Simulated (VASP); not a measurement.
VASP runs on TiGe2 (space group Fddd) share one base input (LDA (Ceperley-Alder, Perdew-Zunger), plane waves, VASP's LDA PAW potentials (set 64)) and change the settings named in each case.

INCAR:
```
SYSTEM = TiGe2
PREC = Accurate
ENCUT = 300
EDIFF = 1E-6
NELM = 100
ALGO = Normal
LREAL = .FALSE.
LASPH = .TRUE.
ISMEAR = 0
SIGMA = 0.272
LMAXMIX = 4
LWAVE = .FALSE.
LCHARG = .FALSE.
ISIF = 2
```

### POSCAR
```
TiGe2
6.1439640
  0.0000000000   0.7013363034   0.7128305114
  0.4088972527   0.0000000000   0.7128305114
  0.4088972527   0.7013363034   0.0000000000
Ti Ge
2 4
Cart
  0.6133458790   1.0520044551   1.0692457671
  0.4088972527   0.7013363034   0.7128305114
  0.2044486263   0.1159028375   0.3564152557
  0.2044486263   0.5854334659   0.3564152557
  0.4088972527   0.2347653142   0.7128305114
  0.4088972527   1.1679072926   0.7128305114
```

KPOINTS:
```
Automatic mesh
0
Gamma
5 5 5
0 0 0
```

POTCAR, in this order: Ti_sv Ge_d (LDA.64 set). Program: vasp_std.

```json
[
 {"change": "base run", "E(σ→0) (eV/atom)": "-6.8206", "pressure (GPa)": "-6.70", "largest force (eV/Å)": "0.063", "−TS (eV)": "-0.1037"},
 {"change": "GGA = PS, POTCAR Ti_sv Ge_d (PBE.64 set)", "E(σ→0) (eV/atom)": "-6.5770", "pressure (GPa)": "(withheld)", "largest force (eV/Å)": "(withheld)", "−TS (eV)": "(withheld)"},
 {"change": "GGA_COMPAT = .FALSE., LNONCOLLINEAR = .TRUE., LSORBIT = .TRUE., MAGMOM = 0.0 0.0 0.0 0.0 0.0 0.0 0.0 0.0 0.0 0.0 0.0 0.0 0.0 0.0 0.0 0.0 0.0 0.0, program vasp_ncl", "E(σ→0) (eV/atom)": "-6.8287", "pressure (GPa)": "(withheld)", "largest force (eV/Å)": "0.063", "−TS (eV)": "(withheld)"},
 {"change": "KPOINTS 1×1×1 Γ-centred mesh", "E(σ→0) (eV/atom)": "-7.0087", "pressure (GPa)": "-8.30", "largest force (eV/Å)": "1.832", "−TS (eV)": "-0.4121"}
]
```

**Question.** What belongs in the gaps?

**Answer.** 
- GGA_COMPAT = .FALSE., LNONCOLLINEAR = .TRUE., LSORBIT = .TRUE., MAGMOM = 0.0 0.0 0.0 0.0 0.0 0.0 0.0 0.0 0.0 0.0 0.0 0.0 0.0 0.0 0.0 0.0 0.0 0.0, program vasp_ncl, pressure (GPa): -6.69
- GGA_COMPAT = .FALSE., LNONCOLLINEAR = .TRUE., LSORBIT = .TRUE., MAGMOM = 0.0 0.0 0.0 0.0 0.0 0.0 0.0 0.0 0.0 0.0 0.0 0.0 0.0 0.0 0.0 0.0 0.0 0.0, program vasp_ncl, −TS (eV): -0.1038
- GGA = PS, POTCAR Ti_sv Ge_d (PBE.64 set), pressure (GPa): -3.48
- GGA = PS, POTCAR Ti_sv Ge_d (PBE.64 set), largest force (eV/Å): 0.038
- GGA = PS, POTCAR Ti_sv Ge_d (PBE.64 set), −TS (eV): -0.1023

Energies of different potentials or functionals have different zeros.  At 300 eV the pressure can carry a Pulay error.

Left out are runs that ran out of time, are held back, or changed the cell or the kind of run, fixed moments of cells without a moment, rows past the twelfth, gaps on odd meshes, pressures of charged cells and columns that move by less than the noise.

The structure comes from a computed database's TiGe2 entry (Fddd); how it stands against other phases isn't given here. The cell was not relaxed at this level, forces remain on its atoms.
